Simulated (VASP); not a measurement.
# NiPt3 (P4/mmm) in VASP: further runs, part 2 of 2

VASP 6.6.1. The steps go on from the part before.

**3. Relaxation of cell and atoms, PBE, collinear spin, ferromagnetic start**

This run uses another cell than the first one, of 14.59 Å³/atom.

The input, INCAR:

```
SYSTEM = NiPt3
PREC = Accurate
ENCUT = 600
EDIFF = 1E-6
ISMEAR = 0
SIGMA = 0.1
LREAL = .FALSE.
LASPH = .TRUE.
NELM = 150
ALGO = Normal
ISIF = 3
LWAVE = .FALSE.
LCHARG = .FALSE.
ISPIN = 2
MAGMOM = 2 0 0 0
LORBIT = 11
LMAXMIX = 4
GGA = PE
IBRION = 2
NSW = 90
EDIFFG = -0.04
```

The input, KPOINTS:

```
regular mesh
0
G
  6 6 2
  0 0 0
```

The input, POSCAR:

```
NiPt3
1.0
    2.7426462900      0.0000000000      0.0000000000
    0.0000000000      2.7426462900      0.0000000000
    0.0000000000      0.0000000000      7.7573751500
Ni Pt
1 3
Direct
    0.5000000000      0.5000000000      0.5000000000
    0.0000000000      0.0000000000      0.7500000000
    0.5000000000      0.5000000000      0.0000000000
    0.0000000000      0.0000000000      0.2500000000
```

Potentials or basis: VASP PAW PBE potentials, release 64 (Ni, Pt).

Launch:

```
cat potpaw_PBE.64/Ni/POTCAR potpaw_PBE.64/Pt/POTCAR > POTCAR
mpirun -np 1 vasp_std > vasp.out
```

OUTCAR:

```text
SYSTEM = NiPt3
   PREC = Accurate
   ENCUT = 600
   EDIFF = 1E-6
   ISMEAR = 0
   LREAL = .FALSE.
   LASPH = .TRUE.
   NELM = 150
   ISIF = 3
   ISPIN = 2
   LORBIT = 11
   GGA = PE
   IBRION = 2
   NSW = 90
   EDIFFG = -0.04

 ion  position               nearest neighbor table
   1  0.500  0.500  0.500-   2 2.74   4 2.74   2 2.74   4 2.74   2 2.74   4 2.74   2 2.74   4 2.74

   2  0.000  0.000  0.750-   1 2.74   3 2.74   1 2.74   3 2.74   1 2.74   3 2.74   1 2.74   3 2.74

   3  0.500  0.500  0.000-   2 2.74   4 2.74   2 2.74   4 2.74   2 2.74   4 2.74   2 2.74   4 2.74

   4  0.000  0.000  0.250-   1 2.74   3 2.74   1 2.74   3 2.74   1 2.74   3 2.74   1 2.74   3 2.74

  LATTYP: Found a simple tetragonal cell.
 ALAT       =     2.7426462900
 C/A-ratio  =     2.8284271210

  Lattice vectors:

 A1 = (   2.7426462900,   0.0000000000,   0.0000000000)
 A2 = (   0.0000000000,   2.7426462900,   0.0000000000)
 A3 = (   0.0000000000,   0.0000000000,   7.7573751500)

Analysis of symmetry for initial positions (statically):
=====================================================================
 Subroutine PRICEL returns:
 Original cell was already a primitive cell.

 Routine SETGRP: Setting up the symmetry group for a
 simple tetragonal supercell.

 Subroutine GETGRP returns: Found 16 space group operations
[... 1420 lines left out ...]
  free  energy   TOTEN  =       -23.9871766694 eV

  energy  without entropy=      -23.9566677720  energy(sigma->0) =      -23.97192222

[... ionic steps 4 to 10 ...]

--------------------------------------- Ionic step       11  -------------------------------------------

 number of electron      39.9999997 magnetization       1.4689914

------------------------ aborting loop because EDIFF is reached ----------------------------------------
[... 71 lines left out ...]
--------------------------------------- Ionic step       13  -------------------------------------------

 number of electron      39.9999996 magnetization       1.4663863

 Free energy of the ion-electron system (eV)
  ---------------------------------------------------
  ext. energy  EPLUGINS =         0.00000000
  ---------------------------------------------------
  free energy    TOTEN  =       -24.08560209 eV

  energy without entropy =      -24.06171243  energy(sigma->0) =      -24.07365726

 E-fermi :  10.2845     XC(G=0): -13.2701

 val. band max:       10.2800226498   @ k =   0.5000   0.3333   0.5000
 cond. band min:      10.3089129113   @ k =   0.1667   0.0000   0.5000
 fundamental gap:      0.0288902616
 Fermi energy:        10.2844613595

 spin component 1

 k-point     1 :       0.0000    0.0000    0.0000
  band No.  band energies     occupation
      1       0.6559      1.00000
      2       3.0113      1.00000
      3       3.4461      1.00000
      4       4.2065      1.00000
      5       4.6671      1.00000
      6       5.0073      1.00000
[... 1143 lines left out ...]
  FREE ENERGIE OF THE ION-ELECTRON SYSTEM (eV)
  ---------------------------------------------------
  free  energy   TOTEN  =       -24.0856020884 eV

  energy  without entropy=      -24.0617124254  energy(sigma->0) =      -24.07365726

 reached required accuracy - stopping structural energy minimisation

 total charge

# of ion       s       p       d       tot
------------------------------------------
    1        0.437   0.467   8.287   9.191
    2        0.657   0.598   8.016   9.272
    3        0.622   0.572   8.032   9.227
    4        0.657   0.598   8.016   9.272
--------------------------------------------------
tot          2.374   2.236  32.350  36.961

 magnetization (x)

# of ion       s       p       d       tot
------------------------------------------
    1       -0.000  -0.004   0.765   0.760
    2       -0.004  -0.010   0.298   0.283
    3       -0.003  -0.005   0.151   0.142
    4       -0.004  -0.010   0.298   0.283
--------------------------------------------------
tot         -0.012  -0.030   1.511   1.469
```

OSZICAR:

```text
N       E                     dE             d eps       ncg     rms          rms(c)
DAV:   1     0.307010233723E+03    0.30701E+03   -0.21805E+04  2000   0.198E+03
DAV:   2    -0.870628766106E+01   -0.31572E+03   -0.30283E+03  2270   0.399E+02
[... 141 lines left out ...]
DAV:   1    -0.240857904913E+02   -0.33904E-03   -0.12585E-01  2010   0.190E+00    0.139E-01
DAV:   2    -0.240857026652E+02    0.87826E-04   -0.28863E-03  2368   0.460E-01    0.113E-01
DAV:   3    -0.240859571735E+02   -0.25451E-03   -0.23032E-03  2730   0.774E-01    0.283E-01
DAV:   4    -0.240856076416E+02    0.34953E-03   -0.12620E-03  2691   0.585E-01    0.321E-02
DAV:   5    -0.240856032497E+02    0.43919E-05   -0.49229E-05  2226   0.566E-02    0.207E-02
DAV:   6    -0.240856021337E+02    0.11160E-05   -0.62441E-06  2209   0.339E-02    0.741E-03
DAV:   7    -0.240856020884E+02    0.45301E-07   -0.15879E-06  1068   0.222E-02
  13 F= -.24085602E+02 E0= -.24073657E+02  d E =-.498733E-03  mag=     1.4664
```

CONTCAR:

```text
NiPt3
   1.00000000000000
     2.7637521821017672   -0.0000000000000000   -0.0000000000000000
     0.0000000000000000    2.7637521821017672    0.0000000000000000
    -0.0000000000000000    0.0000000000000000    7.5657944998551763
  Ni              Pt
     1     3
Direct
     0.5000000000000000    0.5000000000000000    0.5000000000000000
     0.0000000000000000    0.0000000000000000    0.7296869209215461
     0.5000000000000000    0.5000000000000000    0.0000000000000000
     0.0000000000000000    0.0000000000000000    0.2703130790784541

  0.00000000E+00  0.00000000E+00  0.00000000E+00
  0.00000000E+00  0.00000000E+00  0.00000000E+00
  0.00000000E+00  0.00000000E+00  0.00000000E+00
  0.00000000E+00  0.00000000E+00  0.00000000E+00
```

It took 4.5 min on 1 thread of Intel Xeon 6975P-C (Granite Rapids), shared host; peak memory 0.26 GiB.

Results:

```
Free energy                                           : -24.0856 eV
Relaxed volume                                        : 14.45 Å³/atom
Relaxed cell                                          : a = 2.764 Å, b = 2.764 Å, c = 7.566 Å, α = 90.00°, β = 90.00°, γ = 90.00°
Space group after relaxing (to 0.1 Å)                 : P4/mmm (No. 123)
Energy gained by relaxing                             : 67.2 meV/atom
Ionic steps                                           : 13
Pressure after relaxing                               : 0.0 GPa
Largest force after relaxing                          : 0.009 eV/Å
Net moment                                            : 1.47 μB per cell
Site moments                                          : Ni +0.76; Pt +0.28, +0.14 (each value once) μB
Valence electrons inside the program's atomic spheres : Ni 9.19; Pt 9.27, 9.23 (each value once)
```

Forces in eV/Å, atoms in the order of the input:
```
Ni   0.000  0.000  0.000
Pt   0.000  0.000 -0.009
Pt   0.000  0.000  0.000
Pt   0.000  0.000  0.009
```

Step by step:
```csv
step,energy change (eV),largest force (eV/Å),pressure (GPa),volume (Å³)
1,0.0000,1.6914,1.99,58.35
2,-0.1649,0.6695,-6.52,59.90
3,-0.1703,0.4725,-7.81,60.25
4,-0.2576,0.0211,-1.42,58.28
5,-0.2596,0.0510,-0.50,58.01
6,-0.2596,0.0659,-0.32,57.95
7,-0.2634,0.0193,-0.11,57.86
8,-0.2673,0.1070,0.77,57.61
9,-0.2674,0.0866,0.71,57.65
10,-0.2680,0.0700,-0.64,57.96
11,-0.2682,0.0753,-0.19,57.86
12,-0.2685,0.0465,-0.03,57.83
13,-0.2687,0.0091,-0.02,57.79
```

Final structure:
```
CELL_PARAMETERS angstrom
2.76375 0.00000 0.00000
0.00000 2.76375 0.00000
0.00000 0.00000 7.56579
ATOMIC_POSITIONS crystal
Ni 0.50000 0.50000 0.50000
Pt 0.00000 0.00000 0.72969
Pt 0.50000 0.50000 0.00000
Pt 0.00000 0.00000 0.27031
```

Caveat: the k points lie up to 0.42 Å⁻¹ apart in the final cell; spin-orbit coupling is left out, which moves the levels of the heavy elements.
